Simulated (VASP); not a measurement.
# CaNiPd (CaNiPd in the AlB2 type) (P-6m2) in VASP: further runs

CaNiPd (CaNiPd in the AlB2 type) is run at these levels: PBEsol; tasks: single point, relaxation of cell and atoms.

All numbers are computed with VASP 6.6.1; they aren't measurements. Logs are shortened: lines on timing, memory, paths and dates and some standing lists are left out, and cuts for length are marked.

## (1) The cell of the first run

The structure is hexagonal, space group P-6m2 (No. 187). Conventional cell: a = 4.100 Å, b = 4.100 Å, c = 3.911 Å, α = 90.00°, β = 90.00°, γ = 120.00°. Within 4.1 Å of Ca (site symmetry -6m2) lie 6 Pd at 3.07 Å and 6 Ni at 3.07 Å and 8 Ca at 3.91 to 4.10 Å. Within 3.1 Å of Pd (site symmetry -6m2) lie 3 Ni at 2.37 Å and 6 Ca at 3.07 Å. Ni (site symmetry -6m2) has 3 Pd at 2.37 Å and 6 Ca at 3.07 Å within 3.1 Å.

## (2) Single point, PBEsol

The input, INCAR:

```
ALGO = Normal ; EDIFF = 1E-7
ENCUT = 520 ; GGA = PS
ISIF = 2 ; ISMEAR = 0
LASPH = T ; LCHARG = F
LREAL = F ; LWAVE = F
NBANDS = 22 ; NELM = 60
PREC = Accurate ; SIGMA = 0.1
```

The input, KPOINTS:

```
k-points
0
Gamma
  9 9 8
```

The input, POSCAR:

```
CaNiPd
1.0
    4.0997043529      0.0000000000      0.0000000000
   -2.0498521764      3.5504481176      0.0000000000
    0.0000000000      0.0000000000      3.9105992039
Ca Pd Ni
1 1 1
Direct
    0.0000000000      0.0000000000      0.0000000000
    0.3333333333      0.6666666667      0.5000000000
    0.6666666667      0.3333333333      0.5000000000
```

Potentials or basis: VASP PAW PBE potentials, release 64 (Ca_sv, Pd, Ni).

Run with:

```console
> cat potpaw_PBE.64/Ca_sv/POTCAR potpaw_PBE.64/Pd/POTCAR potpaw_PBE.64/Ni/POTCAR > POTCAR
> mpirun -np 1 vasp_std > vasp.out
```

OUTCAR:

```text
EDIFF = 1E-7
   ENCUT = 520
   GGA = PS
   ISIF = 2
   ISMEAR = 0
   LASPH = T
   LREAL = F
   NELM = 60
   PREC = Accurate

 ion  position               nearest neighbor table
   1  0.000  0.000  0.000-   2 3.07   3 3.07   2 3.07   3 3.07   2 3.07   2 3.07   3 3.07   3 3.07
                             3 3.07   3 3.07   2 3.07   2 3.07
   2  0.333  0.667  0.500-   3 2.37   3 2.37   3 2.37   1 3.07   1 3.07   1 3.07   1 3.07   1 3.07
                             1 3.07
   3  0.667  0.333  0.500-   2 2.37   2 2.37   2 2.37   1 3.07   1 3.07   1 3.07   1 3.07   1 3.07
                             1 3.07

  LATTYP: Found a hexagonal cell.
 ALAT       =     4.0997043529
 C/A-ratio  =     0.9538734668

  Lattice vectors:

 A1 = (   4.0997043529,   0.0000000000,   0.0000000000)
 A2 = (  -2.0498521764,   3.5504481176,   0.0000000000)
 A3 = (   0.0000000000,   0.0000000000,   3.9105992039)

Analysis of symmetry for initial positions (statically):
=====================================================================
 Subroutine PRICEL returns:
 Original cell was already a primitive cell.

 Routine SETGRP: Setting up the symmetry group for a
 hexagonal supercell.

 Subroutine GETGRP returns: Found 12 space group operations
 (whereof 12 operations were pure point group operations)
 out of a pool of 24 trial point group operations.

The static configuration has the point symmetry D_3h.

Analysis of symmetry for dynamics (positions and initial velocities):
=====================================================================
 Subroutine PRICEL returns:
 Original cell was already a primitive cell.

 Routine SETGRP: Setting up the symmetry group for a
 hexagonal supercell.

 Subroutine GETGRP returns: Found 12 space group operations
 (whereof 12 operations were pure point group operations)
 out of a pool of 24 trial point group operations.

The dynamic configuration has the point symmetry D_3h.

 Subroutine INISYM returns: Found 12 space group operations
 (whereof 12 operations are pure point group operations),
 and found     1 'primitive' translations

----------------------------------------------------------------------------------------
[... 88 lines left out ...]
   ICHARG =      2    charge: 1-file 2-atom 10-const
   ISPIN  =      1    spin polarized calculation?
   LNONCOLLINEAR =      F non collinear calculations
   LSORBIT =      F    spin-orbit coupling
   LASPH  =      T    aspherical Exc in radial PAW
   ENCUT  =  520.0 eV  38.22 Ry    6.18 a.u.   7.62  7.62  7.27*2*pi/ulx,y,z
   NELM   =     60;   NELMIN=  2; NELMDL= -5     # of ELM steps
   EDIFF  = 0.1E-06   stopping-criterion for ELM
   LREAL  =      F    real-space projection
   EDIFFG = 0.1E-05   stopping-criterion for IOM
   NSW    =      0    number of steps for IOM
   IBRION =     -1    ionic relax: 0-MD 1-quasi-New 2-CG
   NFREE  =      0    steps in history (QN), initial steepest desc. (CG)
   ISIF   =      2    stress and relaxation
   ISYM   =      2    0-nonsym 1-usesym 2-fastsym
   POTIM  = 0.5000    time-step for ionic-motion
   TEBEG  =    0.0;   TEEND  =   0.0 temperature during run
   PSTRESS=    0.0 pullay stress
   NELECT =      30.0000    total number of electrons
   NUPDOWN=      -1.0000    fix difference up-down
   EMIN   =  10.00;   EMAX   =-10.00  energy-range for DOS
   EFERMI =   0.00;   METHOD = LEGACY
   ISMEAR =     0;   SIGMA  =   0.10  broadening in eV -4-tet -1-fermi 0-gaus
   EFERMI_NEDOS =   21; number of points for ismear=-14 and -15
   IALGO  =     38    algorithm
   IMIX   =      4    mixing-type and parameters
     AMIX     =   0.40;   BMIX     =  1.00
     AMIX_MAG =   1.60;   BMIX_MAG =  1.00
  volume/ion in A,a.u.               =      18.97       128.04
  Fermi-wavevector in a.u.,A,eV,Ry     =   1.322378  2.498932 23.792280  1.748683
  Thomas-Fermi vector in A             =   2.452063
   LORBIT       =      0    0 simple, 1 ext, 2 COOP (PROOUT), +10 PAW based schemes
   GGA     = PS    functional components
   LHFCALC =     F    Hartree Fock is set to
   AEXX    =    0.0000 exact exchange contribution
   IVDW    =     0    specifies the selected vdW correction
   LEPSILON=     F    determine dielectric tensor
   LRPA    =     F    only Hartree local field effects (RPA)
 non-spin polarized calculation
 Gauss-broadening in eV      SIGMA  =   0.10
  energy-cutoff  :      520.00
  volume of cell :       56.92
 maximum number of plane-waves:      1555
   NGX = 15   NGY = 15   NGZ = 15

 number of electron      30.0000002 magnetization

 Free energy of the ion-electron system (eV)
  ---------------------------------------------------
  ext. energy  EPLUGINS =         0.00000000
  ---------------------------------------------------
  free energy    TOTEN  =       -14.96303555 eV

  energy without entropy =      -14.95747963  energy(sigma->0) =      -14.96025759

 E-fermi :   5.1669     XC(G=0): -10.9107

 val. band max:        5.1251281824   @ k =   0.1111   0.1111   0.5000
 cond. band min:       5.2026318469   @ k =   0.3333   0.3333   0.1250
 fundamental gap:      0.0775036645
 Fermi energy:         5.1669333623

 k-point     1 :       0.0000    0.0000    0.0000
  band No.  band energies     occupation
      1     -34.5516      2.00000
      2     -15.6575      2.00000
      3     -15.6575      2.00000
      4     -15.6214      2.00000
      5      -0.5739      2.00000
      6       1.8795      2.00000
[... 589 lines left out ...]
     21      11.0115      0.00000
     22      11.1642      0.00000

 [... further k-points ...]

------------------------ aborting loop because EDIFF is reached ----------------------------------------

  FORCE on cell =-STRESS in cart. coord.  units (eV):
  Direction    XX          YY          ZZ          XY          YZ          ZX
  --------------------------------------------------------------------------------------
  -------------------------------------------------------------------------------------
  Total        0.0071776      0.0071776      0.0408520      0.0000000      0.0000000      0.0000000
  in kB        0.2020263      0.2020263      1.1498609      0.0000000      0.0000000      0.0000000
  external PRESSURE =       0.5179712 kB  Pullay stress =       0.0000000 kB

 VOLUME and BASIS-vectors are now :
 -----------------------------------------------------------------------------
  energy-cutoff  :      520.00
  volume of cell :       56.92
      direct lattice vectors                 reciprocal lattice vectors
     4.099704353  0.000000000  0.000000000     0.243920028  0.140827294  0.000000000
    -2.049852176  3.550448118  0.000000000     0.000000000  0.281654587  0.000000000
     0.000000000  0.000000000  3.910599204     0.000000000  0.000000000  0.255715288

 POSITION                                       TOTAL-FORCE (eV/Angst)
 -----------------------------------------------------------------------------------
      0.00000      0.00000      0.00000        -0.000000      0.000000      0.000000
     -0.00000      2.36697      1.95530         0.000000      0.000000      0.000000
      2.04985      1.18348      1.95530        -0.000000     -0.000000      0.000000
 -----------------------------------------------------------------------------------
    total drift:                               -0.000005      0.000003      0.000000

  FREE ENERGIE OF THE ION-ELECTRON SYSTEM (eV)
  ---------------------------------------------------
  free  energy   TOTEN  =       -14.9630355450 eV

  energy  without entropy=      -14.9574796331  energy(sigma->0) =      -14.96025759
```

OSZICAR:

```text
N       E                     dE             d eps       ncg     rms          rms(c)
DAV:   1     0.218619128879E+03    0.21862E+03   -0.14393E+04  2640   0.148E+03
DAV:   2    -0.600775539078E+01   -0.22463E+03   -0.21199E+03  2712   0.340E+02
DAV:   3    -0.164424909466E+02   -0.10435E+02   -0.99668E+01  3334   0.823E+01
DAV:   4    -0.169290549034E+02   -0.48656E+00   -0.48544E+00  4152   0.142E+01
DAV:   5    -0.169358423475E+02   -0.67874E-02   -0.67834E-02  3378   0.151E+00    0.156E+01
DAV:   6    -0.245500510953E+02   -0.76142E+01   -0.93509E+01  3220   0.129E+02    0.300E+01
DAV:   7    -0.155788056010E+02    0.89712E+01   -0.19620E+01  2988   0.634E+01    0.698E+00
DAV:   8    -0.149933680453E+02    0.58544E+00   -0.40655E+00  3872   0.306E+01    0.234E+00
DAV:   9    -0.149932100792E+02    0.15797E-03   -0.45485E-01  3760   0.999E+00    0.161E+00
DAV:  10    -0.149638446853E+02    0.29365E-01   -0.89240E-02  3902   0.491E+00    0.412E-01
DAV:  11    -0.149631435251E+02    0.70116E-03   -0.91259E-03  3614   0.882E-01    0.186E-01
DAV:  12    -0.149631569892E+02   -0.13464E-04   -0.90524E-04  3650   0.310E-01    0.107E-01
DAV:  13    -0.149630339465E+02    0.12304E-03   -0.45543E-04  3856   0.343E-01    0.181E-02
DAV:  14    -0.149630360842E+02   -0.21377E-05   -0.38640E-05  3198   0.443E-02    0.664E-03
DAV:  15    -0.149630355616E+02    0.52264E-06   -0.22560E-06  3834   0.140E-02    0.242E-03
DAV:  16    -0.149630355450E+02    0.16566E-07   -0.19908E-07  2644   0.447E-03
   1 F= -.14963036E+02 E0= -.14960258E+02  d E =-.555591E-02
```

stdout:

```text
POSCAR found type information on POSCAR CaPdNi
 POSCAR found :  3 types and       3 ions
 scaLAPACK will be used
 -----------------------------------------------------------------------------
|                                                                             |
|                                                                             |
|     You enforced a specific xc type in the INCAR file but a different       |
|     I HOPE YOU KNOW WHAT YOU ARE DOING!                                     |
|                                                                             |
 -----------------------------------------------------------------------------

 LDA part: xc-table for (Slater+PW92), standard interpolation
 POSCAR, INCAR and KPOINTS ok, starting setup
 FFT: planning ... GRIDC
 FFT: planning ... GRID_SOFT
 FFT: planning ... GRID
 WAVECAR not read
 entering main loop
```

Wall time 1.8 min (1 thread of Intel Xeon Platinum 8375C at 2.90GHz (Ice Lake), shared host); peak memory 0.23 GiB.

Results:

```
Free energy            : -14.9630 eV
Pressure               : 0.1 GPa
Band gap on the k mesh : zero (bands 15 and 16 overlap by 0.24 eV)
```

Levels at points of the mesh, in eV from the Fermi level:
| k point | band 13 | band 14 | band 15 | band 16 | band 17 | band 18 |
| --- | --- | --- | --- | --- | --- | --- |
| (0.00, 0.00, 0.00) | -0.58 | -0.54 | -0.54 | 3.14 | 3.14 | 3.43 |
| (0.00, 0.00, 0.50) | -1.30 | -0.47 | -0.47 | -0.17 | 4.86 | 4.86 |

Caveat: the PAW data sets were made with another functional, which shifts forces and pressure a little. Spin polarisation is off, so any magnetic state and its effect on volume and gap are missing.

## (3) Relaxation of cell and atoms, PBEsol

The input, INCAR:

```
SYSTEM = CaNiPd
  PREC = Accurate
  ENCUT = 600
  EDIFF = 1E-7
  ISMEAR = 0
  SIGMA = 0.1
  LREAL = .FALSE.
  LASPH = .TRUE.
  NELM = 100
  ALGO = Normal
  ISIF = 3
  LWAVE = .FALSE.
  LCHARG = .FALSE.
  GGA = PS
  IBRION = 2
  NSW = 100
  EDIFFG = -0.005
```

The input, KPOINTS:

```
Automatic mesh
0
G
  9 9 8
  0 0 0
```

The input, POSCAR:

```
CaNiPd
1.0
    4.0896486671      0.0000000000      0.0000000000
   -2.0448243335      3.5417396383      0.0000000000
    0.0000000000      0.0000000000      3.9321467752
Ca Pd Ni
1 1 1
Direct
    0.0000000000      0.0000000000      0.0000000000
    0.3333333333      0.6666666667      0.5000000000
    0.6666666667      0.3333333333      0.5000000000
```

Potentials or basis: VASP PAW PBE potentials, release 64 (Ca_sv, Pd, Ni).

Run with:

```console
> cat potpaw_PBE.64/Ca_sv/POTCAR potpaw_PBE.64/Pd/POTCAR potpaw_PBE.64/Ni/POTCAR > POTCAR
> mpirun -np 1 vasp_std > vasp.out
```

Wall time 7.1 min (1 thread of Intel Xeon Platinum 8375C at 2.90GHz (Ice Lake), shared host); peak memory 0.27 GiB.

Results (log left out):

```yaml
Free_energy: -14.9634 eV
Relaxed_volume: 19.00 Å³/atom
Relaxed_cell: a = 4.098 Å, b = 4.098 Å, c = 3.918 Å, α = 90.00°, β = 90.00°, γ = 120.00°
Space_group_after_relaxing_to_0.1_Å: P-6m2 (No. 187)
Energy_gained_by_relaxing: 0.1 meV/atom
Ionic_steps: 5
Pressure_after_relaxing: 0.0 GPa
Band_gap_on_the_k_mesh: zero (bands 15 and 16 overlap by 0.23 eV)
```

Step by step:
| step | energy change (eV) | largest force (eV/Å) | pressure (GPa) | volume (Å³) |
| --- | --- | --- | --- | --- |
| 1 | 0.0000 | 0.0000 | 0.25 | 56.96 |
| 2 | -0.0002 | 0.0000 | -0.21 | 57.20 |
| 3 | -0.0002 | 0.0000 | -0.07 | 57.12 |
| 4 | -0.0003 | 0.0000 | -0.05 | 57.08 |
| 5 | -0.0003 | 0.0000 | 0.00 | 57.00 |

Final structure:
```yaml
crystal:
  lattice:
    - [4.09840, 0.00000, 0.00000]
    - [-2.04920, 3.54932, 0.00000]
    - [0.00000, 0.00000, 3.91824]
  atoms:
    - { symbol: Ca, position: [0.00000, 0.00000, 0.00000] }
    - { symbol: Pd, position: [0.33333, 0.66667, 0.50000] }
    - { symbol: Ni, position: [0.66667, 0.33333, 0.50000] }
```

Levels at points of the mesh, in eV from the Fermi level:
```tsv
k point	band 11	band 12	band 13	band 14	band 15	band 16	band 17	band 18	band 19
(0.00, 0.00, 0.00)	-1.43	-1.43	-0.58	-0.54	-0.54	3.14	3.14	3.43	4.40
(0.00, 0.00, 0.50)	-1.50	-1.50	-1.31	-0.47	-0.47	-0.17	4.85	4.85	5.00
```

Caveat: the PAW data sets were made with another functional, which shifts forces and pressure a little. Spin polarisation is off, so any magnetic state and its effect on volume and gap are missing.
